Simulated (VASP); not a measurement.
Input:

```xyz
63
Lattice="11.5674 0.0000 0.0000 0.0000 11.5674 0.0000 0.0000 0.0000 11.5674" Properties=species:S:1:pos:R:3 pbc="T T T"
Ge     5.7837     0.0000     0.0000
Ge     7.2296     1.4459     1.4459
Ge     8.6755     2.8918     0.0000
Ge    10.1215     4.3378     1.4459
Ge     8.6755     0.0000     2.8918
Ge    10.1215     1.4459     4.3378
Ge     0.0000     0.0000     0.0000
Ge     1.4459     1.4459     1.4459
Ge     2.8918     2.8918     0.0000
Ge     4.3378     4.3378     1.4459
Ge     5.7837     5.7837     0.0000
Ge     7.2296     7.2296     1.4459
Ge     8.6755     8.6755     0.0000
Ge    10.1215    10.1215     1.4459
Ge     2.8918     0.0000     2.8918
Ge     4.3378     1.4459     4.3378
Ge     5.7366     2.8864     2.8600
Ge     8.6885     5.7546     2.8562
Ge    10.1215     7.2296     4.3378
Ge     5.7837     0.0000     5.7837
Ge     7.2296     1.4459     7.2296
Ge     8.6726     2.8416     5.7395
Ge    10.1215     4.3378     7.2296
Ge     8.6755     0.0000     8.6755
Ge    10.1215     1.4459    10.1215
Ge     0.0000     5.7837     0.0000
Ge     1.4459     7.2296     1.4459
Ge     2.8918     8.6755     0.0000
Ge     4.3378    10.1215     1.4459
Ge     0.0000     2.8918     2.8918
Ge     1.4459     4.3378     4.3378
Ge     2.8918     5.7837     2.8918
Ge     4.3378     7.2296     4.3378
Ge     5.7837     8.6755     2.8918
Ge     7.2296    10.1215     4.3378
Ge     0.0000     0.0000     5.7837
Ge     1.4459     1.4459     7.2296
Ge     2.8918     2.8918     5.7837
Ge     4.3378     4.3378     7.2296
Ge     7.2296     7.2296     7.2296
Ge     8.6755     8.6755     5.7837
Ge    10.1215    10.1215     7.2296
Ge     2.8918     0.0000     8.6755
Ge     4.3378     1.4459    10.1215
Ge     5.7837     2.8918     8.6755
Ge     7.2296     4.3378    10.1215
Ge     8.6755     5.7837     8.6755
Ge    10.1215     7.2296    10.1215
Ge     0.0000     8.6755     2.8918
Ge     1.4459    10.1215     4.3378
Ge     0.0000     5.7837     5.7837
Ge     1.4459     7.2296     7.2296
Ge     2.8918     8.6755     5.7837
Ge     4.3378    10.1215     7.2296
Ge     0.0000     2.8918     8.6755
Ge     1.4459     4.3378    10.1215
Ge     2.8918     5.7837     8.6755
Ge     4.3378     7.2296    10.1215
Ge     5.7837     8.6755     8.6755
Ge     7.2296    10.1215    10.1215
Ge     0.0000     8.6755     8.6755
Ge     1.4459    10.1215    10.1215
O      5.7945     5.7808     5.7693
```
Cell charge -1.

These are PBE GGA, VASP's PBE PAW potentials (set 64) (plane waves; VASP 6.6.1) values and carry that method's errors. Run with PREC = Normal, LREAL = Auto, ISYM = 0, NELECT = 255.0, EDIFF = 1E-5, 400 eV cut-off, 1×1×1 Γ-centred mesh, Gaussian smearing of 0.050 eV, potentials Ge O. Starting moments (MAGMOM): 63*0.0159. The cell's moment is fixed (NUPDOWN = 1).

The cell is charged, with a uniform compensating background. The supercell is sampled at Γ alone, which is coarse: total energies, pressure and levels can be off, energies of defects by several tenths of an eV.

Question: The ions are relaxed. Predict the relaxed structure.

Answer: 
```xyz
63
Lattice="11.5674 0.0000 0.0000 0.0000 11.5674 0.0000 0.0000 0.0000 11.5674" Properties=species:S:1:pos:R:3 pbc="T T T"
Ge     5.7603    11.5531    11.5517
Ge     7.2445     1.4357     1.4350
Ge     8.6948     2.8724    11.5515
Ge    10.1287     4.3259     1.4374
Ge     8.6947    11.5517     2.8711
Ge    10.1285     1.4377     4.3244
Ge    11.5645    11.5649    11.5647
Ge     1.4797     1.4261     1.4250
Ge     2.9218     2.8837    11.5673
Ge     4.4025     4.3112     1.4866
Ge     5.7706     5.7936     0.0188
Ge     7.2545     7.1619     1.4864
Ge     8.6822     8.6435     0.0004
Ge    10.1386    10.0828     1.4267
Ge     2.9215     0.0007     2.8827
Ge     4.4019     1.4861     4.3120
Ge     5.9514     2.9624     2.9641
Ge     8.5910     5.6060     2.9719
Ge    10.0756     7.1611     4.3095
Ge     5.7699     0.0181     5.7942
Ge     7.2533     1.4866     7.1622
Ge     8.5933     2.9696     5.6082
Ge    10.0750     4.3110     7.1609
Ge     8.6820     0.0019     8.6438
Ge    10.1389     1.4277    10.0825
Ge     0.0149     5.8059    11.5519
Ge     1.5076     7.1832     1.4960
Ge     2.8760     8.6878     0.0373
Ge     4.3812    10.0591     1.4939
Ge     0.0126     2.8711     2.8703
Ge     1.4352     4.3200     4.3217
Ge     2.9734     5.7518     2.9960
Ge     4.4705     7.1036     4.5772
Ge     5.8162     8.5952     2.9905
Ge     7.2418    10.1310     4.3214
Ge     0.0143    11.5536     5.8051
Ge     1.5070     1.4951     7.1844
Ge     2.9732     2.9948     5.7523
Ge     4.4730     4.5795     7.0975
Ge     6.9910     7.1081     7.1040
Ge     8.5711     8.5944     5.7489
Ge    10.0707    10.0586     7.1835
Ge     2.8750     0.0358     8.6891
Ge     4.3800     1.4945    10.0578
Ge     5.8142     2.9916     8.5937
Ge     7.2407     4.3208    10.1306
Ge     8.5692     5.7505     8.5927
Ge    10.0700     7.1824    10.0576
Ge    11.5644     8.6422     2.8831
Ge     1.4702    10.0951     4.3312
Ge    11.5441     5.7920     5.7915
Ge     1.4249     7.2443     7.2437
Ge     2.8976     8.6678     5.8166
Ge     4.3181    10.1400     7.2455
Ge    11.5643     2.8841     8.6423
Ge     1.4714     4.3330    10.0934
Ge     2.9000     5.8167     8.6652
Ge     4.3190     7.2448    10.1395
Ge     5.7471     8.6712     8.6713
Ge     7.2353    10.0960    10.0953
Ge    11.5282     8.6864     8.6870
Ge     1.4438    10.1174    10.1181
O      5.4417     6.1568     6.1441
```
Cell charge -1. The cell ends with 1.00 μB, on the first 30 sites 0.01 0.01 0.01 0.01 0.01 0.01 0.01 0.01 0.01 0.01 0.01 0.01 0.01 0.01 0.01 0.01 0.02 0.02 0.01 0.01 0.01 0.02 0.01 0.01 0.01 0.01 0.01 0.01 0.01 0.01 μB.

Question: How much energy does the relaxation gain?

Answer: The energy (σ→0) changes by -30.4 meV/atom, in 18 ionic steps.

The cell is a supercell with a defect, built from Ge (diamond): O_Ge-vac_Ge, charge -1.
